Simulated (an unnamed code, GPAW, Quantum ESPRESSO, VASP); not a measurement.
# One structure in several programs: C (C2/m, 2 atoms in the cell)

Self-consistent single point.

```
CELL_PARAMETERS angstrom
      2.12732    -1.22828     0.00000
      2.12732     1.22828     0.00000
     -1.37907     0.00000     3.50284
ATOMIC_POSITIONS crystal
  C  0.83336 0.83336 0.00009
  C  0.16664 0.16664 0.99991
```

All programs got the same cell, k-point mesh and kind of occupations (in the unnamed code's words: kpoints.mp_grid.grid = 16 16 9; scf.occupations.method = gaussian; scf.occupations.width = 0.0037 Ry); potentials, basis and cutoffs are each program's usual ones.

```tsv
code	model	pressure (GPa)	largest force (eV/Å)	gap on the mesh (eV)	cutoff
unnamed code	PBEsol, default PAW files made with PBE	0.38	0.003	0.608	30.9 Ry
Quantum ESPRESSO	PBEsol, SSSP 1.1.2 efficiency (PBE) pseudopotentials	1.26	0.003	0.608	45 Ry
GPAW	PBEsol, GPAW PAW datasets PBEsol (made by gpaw-setup)	–	0.003	0.608	950 eV
VASP	PBEsol, VASP's PBE PAW potentials (set 64)	-0.64	0.003	0.611	400 eV
```

A dash marks a value that a program does not give, or that is left out as unsure.

Gaps are read on the mesh. Another mesh or the band path gives a smaller gap, so these values are not converged in the mesh. The cell is a form of graphite with one layer per cell. Graphite is a semimetal, and the gap shows up only because the mesh misses the K point, near which the bands meet.

The spread over the programs that give each value: pressure within 1.90 GPa; largest force within 0.001 eV/Å; gap on the mesh within 0.003 eV.

The starting cell comes from a database of computed structures (which also holds hypothetical and non-ambient phases and stackings), without a prior relaxation at this level. On the unnamed code's run: Another mesh or the band path of this cell gives a smaller gap, so this value is not converged in the mesh.

Why do the programs differ, and what cannot be compared?

Differences of this kind can come from the potentials, where these differ, and from what each basis and cutoff leave unconverged. The zero of total energies and Fermi levels follows the potentials and each program's conventions, so they are not compared here. The unnamed code's pressure is given at a fixed set of plane waves, as the other plane-wave codes print theirs; with its correction for the finite basis it is 0.91 GPa (the shift of 0.53 GPa shows how far the cutoff is from converged). The unnamed code's smearing width was typed in Ry to four decimals, so it matches the others to a few per cent. The pressure of GPAW is left out: its cutoff lies under the one at which its stress was checked. In the pressure, VASP (by 1.02) lies more than 1 GPa from the median of the plane-wave programs.

VASP's run is marked for a possible Pulay error in its stress at this cutoff; no cutoff test was made.

Left out of this page: ABINIT, CP2K, FLEUR and SIESTA (not drawn, or without a comparable value).

The unnamed code is a program for electronic structure.

Keys are those of the unnamed code.
